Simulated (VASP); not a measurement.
Method: rev-vdW-DF2, VASP's PBE PAW potentials (set 64) (plane waves; VASP 6.6.1).

The input files of a VASP run:

### KPOINTS
```
Automatic mesh
0
Gamma
7 7 7
0 0 0
```

POSCAR:
```
Li2Se
4.2263420
  0.0000000000   0.7071067758   0.7071067758
  0.7071067758   0.0000000000   0.7071067758
  0.7071067758   0.7071067758   0.0000000000
Li Se
2 1
Cartesian
  0.3535533879   0.3535533879   0.3535533879
  1.0606601637   1.0606601637   1.0606601637
  0.0000000000   0.7071067758   0.7071067758
```

**INCAR**
```
LASPH  =  .True.   ! aspherical one-centre terms
LWAVE  =  .False.
ZAB_VDW  =  -1.8867
ISIF  =  2
LEFG  =  .True.
LREAL  =  .False.
NEDOS  =  601
ALGO  =  Normal   ! blocked Davidson
NELM  =  100
PARAM1  =  0.1234568
LMAXMIX  =  4
PARAM2  =  0.7114
LUSE_VDW  =  .True.
AGGAC  =  0.0
ENCUT  =  520   ! plane-wave cut-off (eV)
ISMEAR  =  -5   ! tetrahedra, Bloechl
LORBIT  =  11
SYSTEM  =  Li2Se
EDIFF  =  1E-7
GGA  =  MK
PREC  =  Accurate
LCHARG  =  .True.
```

POTCAR, in this order: Li_sv Se (PBE.64 set). Program: vasp_std.

The run wrote:

OSZICAR:
```
       N       E                     dE             d eps       ncg     rms          rms(c)
DAV:   1     0.387910912265E+02    0.38791E+02   -0.58739E+03   400   0.117E+03
DAV:   2    -0.269857926330E+01   -0.41490E+02   -0.40460E+02   504   0.190E+02
DAV:   3    -0.841789553814E+01   -0.57193E+01   -0.57005E+01   748   0.535E+01
DAV:   4    -0.855632102975E+01   -0.13843E+00   -0.13836E+00   568   0.115E+01
DAV:   5    -0.855945974229E+01   -0.31387E-02   -0.31385E-02   624   0.130E+00    0.269E+00
DAV:   6    -0.835192518815E+01    0.20753E+00   -0.38037E-01   426   0.271E+00    0.163E+00
DAV:   7    -0.833418478213E+01    0.17740E-01   -0.17477E-01   548   0.200E+00    0.727E-01
DAV:   8    -0.833982256230E+01   -0.56378E-02   -0.20146E-02   488   0.106E+00    0.202E-01
DAV:   9    -0.833972273453E+01    0.99828E-04   -0.15308E-03   554   0.230E-01    0.105E-01
DAV:  10    -0.833990438904E+01   -0.18165E-03   -0.29736E-04   434   0.134E-01    0.386E-02
DAV:  11    -0.833990954092E+01   -0.51519E-05   -0.17519E-05   548   0.387E-02    0.153E-02
DAV:  12    -0.833991367722E+01   -0.41363E-05   -0.87955E-06   438   0.221E-02    0.745E-03
DAV:  13    -0.833991290693E+01    0.77029E-06   -0.13863E-06   552   0.977E-03    0.188E-03
DAV:  14    -0.833991270236E+01    0.20457E-06   -0.58661E-08   286   0.264E-03    0.240E-04
DAV:  15    -0.833991271292E+01   -0.10556E-07   -0.25655E-08   226   0.135E-03
   1 F= -.83399127E+01 E0= -.83399127E+01  d E =0.000000E+00
```

**OUTCAR**
```
------------------------ aborting loop because EDIFF is reached ----------------------------------------
  FORCE on cell =-STRESS in cart. coord.  units (eV):
  Direction    XX          YY          ZZ          XY          YZ          ZX
  --------------------------------------------------------------------------------------
  Total        0.0255378      0.0255378      0.0255378      0.0000000     -0.0000000      0.0000000
  in kB        0.7665044      0.7665044      0.7665044      0.0000000     -0.0000000      0.0000000
  external PRESSURE =       0.7665044 kB  Pullay stress =       0.0000000 kB
  volume of cell :       53.38
      direct lattice vectors                 reciprocal lattice vectors
     0.000000000  2.988475065  2.988475065    -0.167309410  0.167309410  0.167309410
     2.988475065  0.000000000  2.988475065     0.167309410 -0.167309410  0.167309410
     2.988475065  2.988475065  0.000000000     0.167309410  0.167309410 -0.167309410
 POSITION                                       TOTAL-FORCE (eV/Angst)
 -----------------------------------------------------------------------------------
      1.49424      1.49424      1.49424        -0.000000     -0.000000     -0.000000
      4.48271      4.48271      4.48271         0.000000      0.000000      0.000000
      0.00000      0.00000      0.00000         0.000000      0.000000     -0.000000
 -----------------------------------------------------------------------------------
    total drift:                                0.000000     -0.000000      0.000000
  FREE ENERGIE OF THE ION-ELECTRON SYSTEM (eV)
  ---------------------------------------------------
  free  energy   TOTEN  =        -8.3399127129 eV

  energy  without entropy=       -8.3399127129  energy(sigma->0) =       -8.33991271

 total charge

# of ion       s       p       d       tot
------------------------------------------
    1        2.020   0.061   0.000   2.080
    2        2.020   0.061   0.000   2.080
    3        1.424   2.505   0.004   3.934
--------------------------------------------------
tot          5.464   2.627   0.004   8.094

 Electric field gradients after diagonalization (V/A^2)
 (convention: |V_zz| > |V_xx| > |V_yy|)
----------------------------------------------------------------------
 ion       V_xx      V_yy      V_zz     asymmetry (V_yy - V_xx)/ V_zz
----------------------------------------------------------------------
   1      -0.005    -0.005     0.010       0.000
   2      -0.005    -0.005     0.010       0.000
   3       0.000     0.000    -0.001       0.000
```
(Selected blocks of OUTCAR.)

OUTCAR:
```
 val. band max:        1.0288541609   @ k =   0.0000   0.0000   0.0000

 cond. band min:       4.1025044572   @ k =   0.4286   0.4286   0.0000


 Fermi energy:         1.0321959647

 k-point     1 :       0.0000    0.0000    0.0000
  band No.  band energies     occupation
      1     -43.6178      2.00000
      2     -43.5923      2.00000
      3     -10.4130      2.00000
      4       1.0289      2.00000
      5       1.0289      2.00000
      6       1.0289      2.00000
      7       4.4505      0.00000
      8       6.6596      0.00000
      9       6.6596      0.00000
     10       6.6596      0.00000

 k-point     2 :       0.1429    0.0000    0.0000
  band No.  band energies     occupation
      1     -43.6165      2.00000
      2     -43.5933      2.00000
      3     -10.3492      2.00000
      4       0.2101      2.00000
      5       0.9096      2.00000
      6       0.9096      2.00000
      7       5.0460      0.00000
      8       6.9484      0.00000
      9       6.9484      0.00000
     10       7.1464      0.00000

 k-point     3 :       0.2857    0.0000    0.0000
  band No.  band energies     occupation
      1     -43.6127      2.00000
      2     -43.5968      2.00000
      3     -10.1965      2.00000
      4      -1.0391      2.00000
      5       0.6768      2.00000
      6       0.6768      2.00000
      7       5.7433      0.00000
      8       7.2065      0.00000
      9       7.2066      0.00000
     10       8.2168      0.00000

 k-point     4 :       0.4286    0.0000    0.0000
  band No.  band energies     occupation
      1     -43.6074      2.00000
      2     -43.6017      2.00000
      3     -10.0626      2.00000
      4      -1.8110      2.00000
      5       0.5164      2.00000
      6       0.5164      2.00000
      7       6.1410      0.00000
      8       7.0268      0.00000
      9       7.0269      0.00000
     10       8.9167      0.00000

 k-point     5 :       0.1429    0.1429    0.0000
...
```

The compound is Li2Se in the antifluorite structure. It was relaxed first.
